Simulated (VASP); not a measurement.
# LiAuF3 (Pm-3m) in VASP: notebook, part 2 of 2

VASP 6.6.1.

### Step 4. Relaxation of cell and atoms, PBEsol+D4

This run uses another cell than the first one, of 10.80 Å³/atom.

Contents of INCAR:

```
SYSTEM = LiAuF3
PREC     = Accurate       ! precision mode
ENCUT    = 600            ! plane-wave cutoff, eV
EDIFF    = 1E-6           ! SCF threshold, eV
ISMEAR   = 1              ! smearing method
SIGMA    = 0.1            ! smearing width, eV
LREAL    = .FALSE.        ! projectors in reciprocal space
LASPH    = .TRUE.         ! aspherical terms in the spheres
NELM     = 100            ! most SCF steps
ALGO     = Normal         ! electronic algorithm
ISIF     = 3              ! what is computed and relaxed
LWAVE    = .FALSE.        ! write WAVECAR
LCHARG   = .FALSE.        ! write CHGCAR
GGA      = PS             ! functional
IVDW     = 13             ! dispersion correction
IBRION   = 2              ! ionic algorithm
NSW      = 80             ! ionic steps
EDIFFG   = -0.01          ! ionic threshold
```

Contents of KPOINTS:

```
Automatic mesh
0
G
  5 5 5
  0 0 0
```

Contents of POSCAR:

```
LiAuF3
1.0
    3.7800000000      0.0000000000      0.0000000000
    0.0000000000      3.7800000000      0.0000000000
    0.0000000000      0.0000000000      3.7800000000
Li Au F
1 1 3
Direct
    0.0000000000      0.0000000000      0.0000000000
    0.5000000000      0.5000000000      0.5000000000
    0.5000000000      0.5000000000      0.0000000000
    0.0000000000      0.5000000000      0.5000000000
    0.5000000000      0.0000000000      0.5000000000
```

Potentials or basis: VASP PAW PBE potentials, release 64 (Li_sv, Au, F).

Run with:

```bash
$ cat potpaw_PBE.64/Li_sv/POTCAR potpaw_PBE.64/Au/POTCAR potpaw_PBE.64/F/POTCAR > POTCAR
$ mpirun -np 1 vasp_std > vasp.out
```

OUTCAR:

```text
SYSTEM = LiAuF3
   PREC = Accurate
   ENCUT = 600
   EDIFF = 1E-6
   ISMEAR = 1
   LREAL = .FALSE.
   LASPH = .TRUE.
   NELM = 100
   ISIF = 3
   GGA = PS
   IVDW = 13
   IBRION = 2
   NSW = 80
   EDIFFG = -0.01

 ion  position               nearest neighbor table
   1  0.000  0.000  0.000-
   2  0.500  0.500  0.500-   3 1.89   4 1.89   5 1.89   3 1.89   5 1.89   4 1.89
   3  0.500  0.500  0.000-   2 1.89   2 1.89
   4  0.000  0.500  0.500-   2 1.89   2 1.89
   5  0.500  0.000  0.500-   2 1.89   2 1.89

  LATTYP: Found a simple cubic cell.
 ALAT       =     3.7800000000

  Lattice vectors:

 A1 = (   3.7800000000,   0.0000000000,   0.0000000000)
 A2 = (   0.0000000000,   3.7800000000,   0.0000000000)
 A3 = (   0.0000000000,   0.0000000000,   3.7800000000)

Analysis of symmetry for initial positions (statically):
=====================================================================
 Subroutine PRICEL returns:
 Original cell was already a primitive cell.

 Routine SETGRP: Setting up the symmetry group for a
 simple cubic supercell.

 Subroutine GETGRP returns: Found 48 space group operations
 (whereof 48 operations were pure point group operations)
 out of a pool of 48 trial point group operations.

The static configuration has the point symmetry O_h .

Analysis of symmetry for dynamics (positions and initial velocities):
=====================================================================
 Subroutine PRICEL returns:
 Original cell was already a primitive cell.

 Routine SETGRP: Setting up the symmetry group for a
 simple cubic supercell.

 Subroutine GETGRP returns: Found 48 space group operations
 (whereof 48 operations were pure point group operations)
 out of a pool of 48 trial point group operations.

The dynamic configuration has the point symmetry O_h .

 Subroutine INISYM returns: Found 48 space group operations
 (whereof 48 operations are pure point group operations),
 and found     1 'primitive' translations

----------------------------------------------------------------------------------------
[... 90 lines left out ...]
   ISIF   =      3    stress and relaxation
   ISYM   =      2    0-nonsym 1-usesym 2-fastsym
   POTIM  = 0.5000    time-step for ionic-motion
   TEBEG  =    0.0;   TEEND  =   0.0 temperature during run
   PSTRESS=    0.0 pullay stress
   NELECT =      35.0000    total number of electrons
   NUPDOWN=      -1.0000    fix difference up-down
   EMIN   =  10.00;   EMAX   =-10.00  energy-range for DOS
   EFERMI =   0.00;   METHOD = LEGACY
   ISMEAR =     1;   SIGMA  =   0.10  broadening in eV -4-tet -1-fermi 0-gaus
   EFERMI_NEDOS =   21; number of points for ismear=-14 and -15
   IALGO  =     38    algorithm
   IMIX   =      4    mixing-type and parameters
     AMIX     =   0.40;   BMIX     =  1.00
     AMIX_MAG =   1.60;   BMIX_MAG =  1.00
  volume/ion in A,a.u.               =      10.80        72.90
  Fermi-wavevector in a.u.,A,eV,Ry     =   1.416682  2.677141 27.306728  2.006988
  Thomas-Fermi vector in A             =   2.537991
   LORBIT       =      0    0 simple, 1 ext, 2 COOP (PROOUT), +10 PAW based schemes
   GGA     = PS    functional components
   LHFCALC =     F    Hartree Fock is set to
   AEXX    =    0.0000 exact exchange contribution
   IVDW    =    13    specifies the selected vdW correction
   LEPSILON=     F    determine dielectric tensor
   LRPA    =     F    only Hartree local field effects (RPA)
 conjugate gradient relaxation of ions
 non-spin polarized calculation
 Methfessel and Paxton  Order N= 1 SIGMA  =   0.10
  energy-cutoff  :      600.00
  volume of cell :       54.01
 maximum number of plane-waves:      1815
 NGX is ok and might be reduce to    30
   NGX = 15   NGY = 15   NGZ = 15

--------------------------------------- Ionic step        1  -------------------------------------------

 number of electron      35.0000054 magnetization

 Free energy of the ion-electron system (eV)
  ---------------------------------------------------
  ext. energy  EPLUGINS =         0.00000000
  ---------------------------------------------------
  free energy    TOTEN  =       -13.04525357 eV

  energy without entropy =      -13.04079666  energy(sigma->0) =      -13.04376793

 E-fermi :   7.5956     XC(G=0): -10.5833

 val. band max:        7.2668717455   @ k =   0.4000   0.2000   0.0000
 cond. band min:       7.6310527932   @ k =   0.2000   0.2000   0.0000
 fundamental gap:      0.3641810477
 Fermi energy:         7.5956184885
[... 607 lines left out ...]
  FREE ENERGIE OF THE ION-ELECTRON SYSTEM (eV)
  ---------------------------------------------------
  free  energy   TOTEN  =       -18.7736225756 eV

  energy  without entropy=      -18.7685532905  energy(sigma->0) =      -18.77193281

[... ionic steps 4 to 18 ...]

--------------------------------------- Ionic step       19  -------------------------------------------

 number of electron      34.9999982 magnetization

------------------------ aborting loop because EDIFF is reached ----------------------------------------
[... 81 lines left out ...]
--------------------------------------- Ionic step       21  -------------------------------------------

 number of electron      34.9999981 magnetization

 Free energy of the ion-electron system (eV)
  ---------------------------------------------------
  ext. energy  EPLUGINS =         0.00000000
  ---------------------------------------------------
  free energy    TOTEN  =       -18.04382882 eV

  energy without entropy =      -18.03870820  energy(sigma->0) =      -18.04212195

 E-fermi :   1.6872     XC(G=0):  -8.5182

 val. band max:        1.6800742731   @ k =   0.4000   0.2000   0.2000
 cond. band min:       1.9876696779   @ k =   0.0000   0.0000   0.0000
 fundamental gap:      0.3075954048
 Fermi energy:         1.6872263303
[... 274 lines left out ...]
  FREE ENERGIE OF THE ION-ELECTRON SYSTEM (eV)
  ---------------------------------------------------
  free  energy   TOTEN  =       -18.7842224414 eV

  energy  without entropy=      -18.7791018177  energy(sigma->0) =      -18.78251557

 reached required accuracy - stopping structural energy minimisation
```

Run time: 3.3 min. Hardware: 1 thread of Intel Xeon 8259CL, shared host; peak memory 0.18 GiB.

What came out:

- Free energy: -18.7842 eV
- Relaxed volume: 16.06 Å³/atom
- Relaxed cell: a = 4.314 Å, b = 4.314 Å, c = 4.314 Å, α = 90.00°, β = 90.00°, γ = 90.00°
- Space group after relaxing (to 0.1 Å): Pm-3m (No. 221)
- Energy gained by relaxing: 1062.5 meV/atom
- Ionic steps: 21
- Pressure after relaxing: 0.1 GPa
- Band gap on the k mesh: zero (an odd number of electrons rules out a gap without spin polarisation)
- Dispersion energy per atom: -0.148 eV

The path:
```csv
step,energy change (eV),largest force (eV/Å),pressure (GPa),volume (Å³)
1,0.0000,0.0000,82.37,54.01
2,-3.1191,0.0000,-20.06,110.09
3,-5.3019,0.0000,-2.04,82.00
4,-5.3115,0.0000,-0.64,80.85
5,-5.3125,0.0000,0.14,80.24
6,-5.3125,0.0000,0.15,80.24
7,-5.3125,0.0000,0.15,80.24
8,-5.3125,0.0000,0.14,80.24
9,-5.3125,0.0000,0.14,80.24
10,-5.3125,0.0000,0.14,80.24
11,-5.3125,0.0000,0.14,80.24
12,-5.3125,0.0000,0.14,80.24
13,-5.3125,0.0000,0.14,80.24
14,-5.3125,0.0000,0.14,80.24
15,-5.3125,0.0000,0.15,80.24
16,-5.3125,0.0000,0.15,80.24
17,-5.3125,0.0000,0.15,80.25
18,-5.3125,0.0000,0.14,80.25
19,-5.3125,0.0000,0.13,80.25
20,-5.3125,0.0000,0.12,80.26
21,-5.3125,0.0000,0.10,80.28
```

Final structure:
```
Li Au F
1.0
     4.31397    0.00000    0.00000
     0.00000    4.31397    0.00000
     0.00000    0.00000    4.31397
Li Au F
1 1 3
Direct
  0.00000 0.00000 0.00000
  0.50000 0.50000 0.50000
  0.50000 0.50000 0.00000
  0.00000 0.50000 0.50000
  0.50000 0.00000 0.50000
```

Caveat: the cutoff is under 1.25 times the usual one of these potentials, so pressure, stress and relaxed cells hold a basis-set (Pulay) error; the volume moved by over 15 % at a fixed basis, so the end points are rough; the PAW data sets were made with another functional, which shifts forces and pressure a little; spin-orbit coupling is left out, which moves the levels of the heavy elements; an odd number of electrons without spin polarisation forces a metal; a magnetic or distorted state may lie lower.

### Step 5. The runs side by side

| task | cell | k mesh | cutoff (eV) | gap on the mesh (eV) |
| --- | --- | --- | --- | --- |
| single point | a = 4.339 Å, 5 atoms | 4 × 4 × 4 | 520 | none |
| single point | a = 4.367 Å, 5 atoms | 4 × 4 × 4 | 520 | none |
| relaxation of cell and atoms | relaxed from a = 3.780 Å, 5 atoms | 5 × 5 × 5 | 600 | none |

Alike in all rows: level PBEsol+D4; potentials or basis VASP PAW PBE potentials, release 64 (Li_sv, Au, F); no spin polarisation; smearing methfessel-paxton 0.1 eV.

Caveats: some runs use coarse meshes; the cutoff is under 1.25 times the usual one of these potentials, so pressure, stress and relaxed cells hold a basis-set (Pulay) error; the PAW data sets were made with another functional, which shifts forces and pressure a little; spin-orbit coupling is left out, which moves the levels of the heavy elements; an odd number of electrons without spin polarisation forces a metal; a magnetic or distorted state may lie lower; the volume moved by over 15 % at a fixed basis, so the end points are rough (at least some runs).

Total energies depend on the potentials used, so only differences within one code and one set of settings carry meaning.

The gap in the log of VASP goes by the Fermi energy; the results here count the filled bands.